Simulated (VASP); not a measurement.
Level of theory: PBE GGA, VASP's PBE PAW potentials (set 64) (plane waves; VASP).

Input for VASP

### POSCAR
```
KF
1.0
  0.0000000000   2.3799762586   2.3799762586
  2.3799762586   0.0000000000   2.3799762586
  2.3799762586   2.3799762586   0.0000000000
K F
1 1
Cartesian
  0.0000000000   0.0000000000   0.0000000000
  2.3799762586   2.3799762586   2.3799762586
```

**INCAR**
```
# general
SYSTEM  = KF
PREC    = Accurate
ENCUT   = 620   # plane-wave cut-off (eV)
LREAL   = F   # projection in real space or not
LASPH   = T

# electronic loop
EDIFF   = 1E-6   # SCF stop (eV)
NELM    = 100   # most electronic steps
ALGO    = Normal   # blocked Davidson

# smearing
ISMEAR  = 0
SIGMA   = 0.05   # width (eV)

# functional
GGA     = PE   # PBE

# ions
IBRION  = 2   # conjugate gradients
NSW     = 40
ISIF    = 3
EDIFFG  = -0.02   # ionic stop
PSTRESS = 450   # kbar

# output
LWAVE   = F
LCHARG  = F
```

### KPOINTS
```
kpoints
0
gamma
10 10 10
```

POTCAR, in this order: K_sv F (PBE.64 set). Program: vasp_std.

Energy and stress use the plane-wave basis of the starting cell.

Estimate the energy per atom (σ→0), volume per atom, band gap (on the k-mesh).

```json
{
  "energy per atom (σ→0)": "-3.478 eV/atom",
  "band gap (on the k-mesh)": "7.70 eV",
  "volume_per_atom": "12.38 Å³/atom"
}
```

### OSZICAR
```
...
       N       E                     dE             d eps       ncg     rms          rms(c)
DAV:   1    -0.695577954560E+01    0.12037E-01   -0.89001E-03  1308   0.114E+00    0.154E-01
DAV:   2    -0.695542741843E+01    0.35213E-03   -0.11914E-03  1236   0.373E-01    0.426E-02
DAV:   3    -0.695538038115E+01    0.47037E-04   -0.84346E-05  1888   0.117E-01    0.346E-02
DAV:   4    -0.695537703963E+01    0.33415E-05   -0.21505E-05  1980   0.418E-02    0.265E-02
DAV:   5    -0.695538061847E+01   -0.35788E-05   -0.21601E-06  1512   0.107E-02    0.371E-03
DAV:   6    -0.695538156444E+01   -0.94596E-06   -0.35844E-07   724   0.714E-03
   4 F= 0.14646853E-02 E0= 0.14646853E-02  d E =-.110182E+00
```

The compound is KF in the rock salt structure. This run relaxes it under an external pressure of 45 GPa, where real KF has the CsCl structure, so the results are for a hypothetical phase, which may not even be metastable there. F and E0 in the last OSZICAR line include the pressure–volume term; the energy per atom doesn't. Symmetry was kept, so distortions that lower it aren't found.
